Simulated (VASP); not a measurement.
# CuS (wurtzite type) (P6_3mc) in VASP: a series of runs

The runs below take CuS (wurtzite type) through single point, relaxation of cell and atoms, with PBE.

Everything below comes from runs of VASP 6.6.1. Logs are shortened: lines on timing, memory, paths and dates and some standing lists are left out, and cuts for length are marked.

## (1) The cell of the first run

It takes space group P6_3mc (No. 186, hexagonal). Conventional cell: a = 3.618 Å, b = 3.618 Å, c = 6.247 Å, α = 90.00°, β = 90.00°, γ = 120.00°. Cu (site symmetry 3m) has 4 S at 2.25 to 2.26 Å within 3.0 Å. S (site symmetry 3m) has 4 Cu at 2.25 to 2.26 Å within 3.0 Å.

## (2) Single point, PBE

INCAR reads:

```
SYSTEM = CuS
PREC = Accurate ; ENCUT = 520
EDIFF = 1E-6 ; ISMEAR = -1
SIGMA = 0.03 ; LREAL = .False.
LASPH = .True. ; NELM = 100
ALGO = Normal ; ISIF = 2
LWAVE = .False. ; LCHARG = .False.
GGA = PE ; NBANDS = 25
```

KPOINTS reads:

```
regular mesh
0
Gamma
  10 10 6
  0 0 0
```

POSCAR reads:

```
CuS
1.0
    3.6178118851      0.0000000000      0.0000000000
   -1.8089059426      3.1331169986      0.0000000000
    0.0000000000      0.0000000000      6.2466994801
Cu S
2 2
Direct
    0.3333333333      0.6666666667      0.0077162177
    0.6666666667      0.3333333333      0.5077162177
    0.3333333333      0.6666666667      0.3682837823
    0.6666666667      0.3333333333      0.8682837823
```

Potentials or basis: VASP PAW PBE potentials, release 64 (Cu, S).

The run is started by

```bash
cat potpaw_PBE.64/Cu/POTCAR potpaw_PBE.64/S/POTCAR > POTCAR
mpirun -np 1 vasp_std > vasp.out
```

OUTCAR:

```text
SYSTEM = CuS
   PREC = Accurate
   ENCUT = 520
   EDIFF = 1E-6
   ISMEAR = -1
   LREAL = .False.
   LASPH = .True.
   NELM = 100
   ISIF = 2
   GGA = PE

 ion  position               nearest neighbor table
   1  0.333  0.667  0.008-   3 2.25   4 2.26   4 2.26   4 2.26
   2  0.667  0.333  0.508-   4 2.25   3 2.26   3 2.26   3 2.26
   3  0.333  0.667  0.368-   1 2.25   2 2.26   2 2.26   2 2.26
   4  0.667  0.333  0.868-   2 2.25   1 2.26   1 2.26   1 2.26

  LATTYP: Found a hexagonal cell.
 ALAT       =     3.6178118851
 C/A-ratio  =     1.7266512684

  Lattice vectors:

 A1 = (   3.6178118851,   0.0000000000,   0.0000000000)
 A2 = (  -1.8089059426,   3.1331169986,   0.0000000000)
 A3 = (   0.0000000000,   0.0000000000,   6.2466994801)

Analysis of symmetry for initial positions (statically):
=====================================================================
 Subroutine PRICEL returns:
 Original cell was already a primitive cell.

 Routine SETGRP: Setting up the symmetry group for a
 hexagonal supercell.

 Subroutine GETGRP returns: Found 12 space group operations
 (whereof  6 operations were pure point group operations)
 out of a pool of 24 trial point group operations.

The static configuration has the point symmetry C_3v.
 The point group associated with its full space group is C_6v.

Analysis of symmetry for dynamics (positions and initial velocities):
=====================================================================
 Subroutine PRICEL returns:
 Original cell was already a primitive cell.

 Routine SETGRP: Setting up the symmetry group for a
 hexagonal supercell.

 Subroutine GETGRP returns: Found 12 space group operations
 (whereof  6 operations were pure point group operations)
 out of a pool of 24 trial point group operations.

The dynamic configuration has the point symmetry C_3v.
 The point group associated with its full space group is C_6v.

 Subroutine INISYM returns: Found 12 space group operations
 (whereof  6 operations are pure point group operations),
 and found     1 'primitive' translations

----------------------------------------------------------------------------------------

                                     Primitive cell

  volume of cell :      70.8065

[... 83 lines left out ...]
   PREC   = accura    normal or accurate (medium, high low for compatibility)
   ISTART =      0    job   : 0-new  1-cont  2-samecut
   ICHARG =      2    charge: 1-file 2-atom 10-const
   ISPIN  =      1    spin polarized calculation?
   LNONCOLLINEAR =      F non collinear calculations
   LSORBIT =      F    spin-orbit coupling
   LASPH  =      T    aspherical Exc in radial PAW
   ENCUT  =  520.0 eV  38.22 Ry    6.18 a.u.   6.73  6.73 11.61*2*pi/ulx,y,z
   NELM   =    100;   NELMIN=  2; NELMDL= -5     # of ELM steps
   EDIFF  = 0.1E-05   stopping-criterion for ELM
   LREAL  =      F    real-space projection
   EDIFFG = 0.1E-04   stopping-criterion for IOM
   NSW    =      0    number of steps for IOM
   IBRION =     -1    ionic relax: 0-MD 1-quasi-New 2-CG
   NFREE  =      0    steps in history (QN), initial steepest desc. (CG)
   ISIF   =      2    stress and relaxation
   ISYM   =      2    0-nonsym 1-usesym 2-fastsym
   POTIM  = 0.5000    time-step for ionic-motion
   TEBEG  =    0.0;   TEEND  =   0.0 temperature during run
   PSTRESS=    0.0 pullay stress
   NELECT =      34.0000    total number of electrons
   NUPDOWN=      -1.0000    fix difference up-down
   EMIN   =  10.00;   EMAX   =-10.00  energy-range for DOS
   EFERMI =   0.00;   METHOD = LEGACY
   ISMEAR =    -1;   SIGMA  =   0.03  broadening in eV -4-tet -1-fermi 0-gaus
   EFERMI_NEDOS =   21; number of points for ismear=-14 and -15
   IALGO  =     38    algorithm
   IMIX   =      4    mixing-type and parameters
     AMIX     =   0.40;   BMIX     =  1.00
     AMIX_MAG =   1.60;   BMIX_MAG =  1.00
  volume/ion in A,a.u.               =      17.70       119.46
  Fermi-wavevector in a.u.,A,eV,Ry     =   1.281967  2.422566 22.360339  1.643439
  Thomas-Fermi vector in A             =   2.414306
   LORBIT       =      0    0 simple, 1 ext, 2 COOP (PROOUT), +10 PAW based schemes
   GGA     = PE    functional components
   LHFCALC =     F    Hartree Fock is set to
   AEXX    =    0.0000 exact exchange contribution
   IVDW    =     0    specifies the selected vdW correction
   LEPSILON=     F    determine dielectric tensor
   LRPA    =     F    only Hartree local field effects (RPA)
 non-spin polarized calculation
  energy-cutoff  :      520.00
  volume of cell :       70.81
 maximum number of plane-waves:      1936
 NGX is ok and might be reduce to    28
   NGX = 13   NGY = 13   NGZ = 23

 number of electron      34.0000013 magnetization

 Free energy of the ion-electron system (eV)
  ---------------------------------------------------
  ext. energy  EPLUGINS =         0.00000000
  ---------------------------------------------------
  free energy    TOTEN  =       -16.38705574 eV

  energy without entropy =      -16.37690932  energy(sigma->0) =      -16.38198253

 E-fermi :   4.2531     XC(G=0): -10.1395

 val. band max:        4.2500655843   @ k =   0.2000   0.2000   0.1667
 cond. band min:       4.2645602452   @ k =   0.1000   0.1000   0.3333
 fundamental gap:      0.0144946609
 Fermi energy:         4.2530523951

 k-point     1 :       0.0000    0.0000    0.0000
  band No.  band energies     occupation
      1      -9.4223      2.00000
      2      -8.4736      2.00000
      3      -1.2809      2.00000
      4       0.0956      2.00000
      5       0.3149      2.00000
      6       0.3149      2.00000
[... 661 lines left out ...]
     24      13.5596      0.00000
     25      14.5280      0.00000

 [... further k-points ...]
[... 5 lines left out ...]
  --------------------------------------------------------------------------------------
  -------------------------------------------------------------------------------------
  Total        0.0602650      0.0602650      0.1104476     -0.0000000      0.0000000      0.0000000
  in kB        1.3636477      1.3636477      2.4991573     -0.0000000      0.0000000      0.0000000
  external PRESSURE =       1.7421509 kB  Pullay stress =       0.0000000 kB

 VOLUME and BASIS-vectors are now :
 -----------------------------------------------------------------------------
  energy-cutoff  :      520.00
  volume of cell :       70.81
      direct lattice vectors                 reciprocal lattice vectors
     3.617811885  0.000000000  0.000000000     0.276410171  0.159585486  0.000000000
    -1.808905943  3.133116999  0.000000000     0.000000000  0.319170973  0.000000000
     0.000000000  0.000000000  6.246699480     0.000000000  0.000000000  0.160084538

 POSITION                                       TOTAL-FORCE (eV/Angst)
 -----------------------------------------------------------------------------------
     -0.00000      2.08874      0.04820        -0.000000     -0.000000      0.000516
      1.80891      1.04437      3.17155         0.000000     -0.000000      0.000516
     -0.00000      2.08874      2.30056         0.000000     -0.000000     -0.000516
      1.80891      1.04437      5.42391        -0.000000      0.000000     -0.000516
 -----------------------------------------------------------------------------------
    total drift:                               -0.000001     -0.000001     -0.000929

  FREE ENERGIE OF THE ION-ELECTRON SYSTEM (eV)
  ---------------------------------------------------
  free  energy   TOTEN  =       -16.3870557396 eV

  energy  without entropy=      -16.3769093233  energy(sigma->0) =      -16.38198253
```

OSZICAR:

```text
N       E                     dE             d eps       ncg     rms          rms(c)
DAV:   1     0.265680004094E+03    0.26568E+03   -0.15061E+04  2800   0.174E+03
DAV:   2     0.964782768897E+01   -0.25603E+03   -0.24210E+03  2822   0.337E+02
DAV:   3    -0.185271795915E+02   -0.28175E+02   -0.26860E+02  3707   0.129E+02
DAV:   4    -0.199678465389E+02   -0.14407E+01   -0.14324E+01  3852   0.278E+01
DAV:   5    -0.200238901220E+02   -0.56044E-01   -0.56002E-01  4005   0.506E+00    0.166E+01
DAV:   6    -0.200823318392E+02   -0.58442E-01   -0.43252E+01  3545   0.171E+02    0.140E+01
DAV:   7    -0.163218848264E+02    0.37604E+01   -0.12104E+01  3380   0.101E+02    0.515E+00
DAV:   8    -0.164568766126E+02   -0.13499E+00   -0.18840E+00  4402   0.243E+01    0.239E+00
DAV:   9    -0.163852416926E+02    0.71635E-01   -0.33111E-01  3926   0.164E+01    0.455E-01
DAV:  10    -0.163871824224E+02   -0.19407E-02   -0.30112E-02  4563   0.292E+00    0.301E-01
DAV:  11    -0.163873990707E+02   -0.21665E-03   -0.52290E-03  4289   0.203E+00    0.178E-01
DAV:  12    -0.163870406801E+02    0.35839E-03   -0.15647E-03  3848   0.113E+00    0.377E-02
DAV:  13    -0.163870521501E+02   -0.11470E-04   -0.10119E-04  3764   0.751E-02    0.157E-02
DAV:  14    -0.163870552672E+02   -0.31170E-05   -0.84279E-06  4206   0.613E-02    0.337E-03
DAV:  15    -0.163870557396E+02   -0.47247E-06   -0.17557E-06  2724   0.105E-02
   1 F= -.16387056E+02 E0= -.16381983E+02  d E =-.101464E-01
```

Wall time 1.7 min (1 thread of Intel Xeon Platinum 8259CL at 2.50GHz (Skylake/Cascade Lake), shared host); peak memory 0.23 GiB.

Results:

```yaml
Free_energy: -16.3871 eV
Pressure: 0.2 GPa
Band_gap_on_the_k_mesh: zero (bands 17 and 18 overlap by 2.01 eV)
```

With open d or f shells a metallic result of PBE can be an artefact of self-interaction; +U or a hybrid may open a gap.

## (3) Relaxation of cell and atoms, PBE

This run uses another cell than the first one, of 17.56 Å³/atom.

INCAR reads:

```
SYSTEM = CuS
PREC = Accurate
ENCUT = 600
EDIFF = 1E-6
ISMEAR = -1
SIGMA = 0.03
LREAL = .FALSE.
LASPH = .TRUE.
NELM = 100
ALGO = Normal
ISIF = 3
LWAVE = .FALSE.
LCHARG = .FALSE.
GGA = PE
IBRION = 2
NSW = 100
EDIFFG = -0.005
```

KPOINTS reads:

```
regular mesh
0
G
  10 10 6
  0 0 0
```

POSCAR reads:

```
CuS
1.0
    3.6783519390      0.0000000000      0.0000000000
   -1.8391759695      3.1855462232      0.0000000000
    0.0000000000      0.0000000000      5.9957136605
Cu S
2 2
Direct
    0.3333333333      0.6666666667      0.0000000000
    0.6666666667      0.3333333333      0.5000000000
    0.3333333333      0.6666666667      0.3760000000
    0.6666666667      0.3333333333      0.8760000000
```

Potentials or basis: VASP PAW PBE potentials, release 64 (Cu, S).

The run is started by

```bash
cat potpaw_PBE.64/Cu/POTCAR potpaw_PBE.64/S/POTCAR > POTCAR
mpirun -np 1 vasp_std > vasp.out
```

Wall time 16 min (1 thread of Intel Xeon Platinum 8259CL at 2.50GHz (Skylake/Cascade Lake), shared host); peak memory 0.26 GiB.

It converged, with:

```yaml
Free_energy: -16.3879 eV
Relaxed_volume: 17.76 Å³/atom
Relaxed_cell: a = 3.622 Å, b = 3.622 Å, c = 6.255 Å, α = 90.00°, β = 90.00°, γ = 120.00°
Space_group_after_relaxing_to_0.1_Å: P6_3mc (No. 186)
Energy_gained_by_relaxing: 9.2 meV/atom
Ionic_steps: 14
Pressure_after_relaxing: 0.0 GPa
Largest_force_after_relaxing: 0.003 eV/Å
Band_gap_on_the_k_mesh: zero (bands 17 and 18 overlap by 2.00 eV)
```

Forces in eV/Å, atoms in the order of the input:
```
Cu   0.000  0.000  0.003
Cu   0.000  0.000  0.003
S    0.000  0.000 -0.003
S    0.000  0.000 -0.003
```

Step by step:
| step | energy change (eV) | largest force (eV/Å) | pressure (GPa) | volume (Å³) |
| --- | --- | --- | --- | --- |
| 1 | 0.0000 | 0.1260 | 1.46 | 70.26 |
| 2 | -0.0139 | 0.1275 | -0.53 | 71.90 |
| 3 | -0.0141 | 0.1274 | -0.59 | 72.04 |
| 4 | -0.0223 | 0.1151 | -0.56 | 71.83 |
| 5 | -0.0340 | 0.0785 | -0.19 | 71.33 |
| 6 | -0.0255 | 0.0134 | 0.32 | 70.27 |
| 7 | -0.0365 | 0.0503 | 0.09 | 71.02 |
| 8 | -0.0367 | 0.0304 | -0.19 | 71.15 |
| 9 | -0.0369 | 0.0028 | -0.13 | 71.10 |
| 10 | -0.0369 | 0.0054 | -0.13 | 71.09 |
| 11 | -0.0368 | 0.0115 | -0.03 | 70.88 |
| 12 | -0.0369 | 0.0075 | 0.09 | 70.92 |
| 13 | -0.0369 | 0.0014 | 0.06 | 71.00 |
| 14 | -0.0369 | 0.0032 | -0.03 | 71.06 |

Final structure:
```
Cu S
1.0
     3.62165    0.00000    0.00000
    -1.81083    3.13644    0.00000
     0.00000    0.00000    6.25547
Cu S
2 2
Direct
  0.33333 0.66667 0.00769
  0.66667 0.33333 0.50769
  0.33333 0.66667 0.36831
  0.66667 0.33333 0.86831
```

Levels at points of the mesh, in eV from the Fermi level:
```
           k point  band 13  band 14  band 15  band 16  band 17  band 18  band 19  band 20  band 21
(0.00, 0.00, 0.00)    -2.35     0.22     0.22     1.06     1.26     1.26     3.40     4.96     7.05
(0.50, 0.00, 0.00)    -2.10    -2.07    -1.83    -1.31    -0.60     0.30     5.03     5.35     5.75
(0.00, 0.00, 0.50)    -1.17    -1.17     0.72     0.72     0.72     0.72     5.06     5.06     7.58
(0.50, 0.00, 0.50)    -2.23    -2.23    -0.76    -0.76    -0.51    -0.51     4.50     4.50     6.33
```

With open d or f shells a metallic result of PBE can be an artefact of self-interaction; +U or a hybrid may open a gap.
